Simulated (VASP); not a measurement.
Here is a VASP 6.6.1 calculation.

INCAR

```
SYSTEM = GaBiH2
  PREC = Accurate
  ENCUT = 520
  EDIFF = 1E-6
  ISMEAR = 0
  SIGMA = 0.02
  LREAL = .FALSE.
  LASPH = .TRUE.
  NELM = 100
  ALGO = Fast
  ISIF = 2
  LWAVE = .FALSE.
  LCHARG = .TRUE.
  LDIPOL = .TRUE.
  IDIPOL = 3
  DIPOL = 0.5 0.5 0.498
  GGA = PE
  IVDW = 12
  LELF = .TRUE.
  LVHAR = .TRUE.
  LVACPOTAV = .TRUE.
  NBANDS = 23
```

Contents of KPOINTS:

```
Automatic mesh
0
G
  9 9 1
  0 0 0
```

POSCAR

```
GaBiH2
1.0
    4.4091000000      0.0000000000      0.0000000000
   -2.2045500000      3.8183926078      0.0000000000
    0.0000000000      0.0000000000     32.0000000000
Ga Bi H
1 1 2
Direct
    0.3333333333      0.6666666667      0.5140625000
    0.6666666667      0.3333333333      0.4859375000
    0.3333333333      0.6666666667      0.5618750000
    0.6666666667      0.3333333333      0.4300000000
```

Potentials or basis: VASP PAW PBE potentials, release 64 (Ga_d, Bi_d, H).

The run is started by

```console
$ cat potpaw_PBE.64/Ga_d/POTCAR potpaw_PBE.64/Bi_d/POTCAR potpaw_PBE.64/H/POTCAR > POTCAR
$ mpirun -np 1 vasp_std > vasp.out
```

Task: Estimate the band gap on the k mesh.

Result: 0.53 eV, direct.

Task: Estimate the dispersion energy per atom.

Result: -0.094 eV.

Task: Predict the ionisation potential of the upper face.

Result: 4.94 eV.

Forces in eV/Å, atoms in the order of the input:
```
Ga   0.000  0.000 -0.562
Bi   0.000  0.000  0.016
H    0.000  0.000  0.499
H    0.000  0.000  0.047
```

Caveat: spin-orbit coupling is left out, which as a rule narrows the gap of such compounds by several tenths of an eV. A hybrid or GW would open this gap; PBE tends to underestimate it.

Run time: the PBE+D3(BJ) single point behind this (4 atoms in its input) took 5.6 min of wall time on one MPI rank of Intel Xeon Platinum 8259CL (Skylake/Cascade Lake). The host was shared with other jobs.
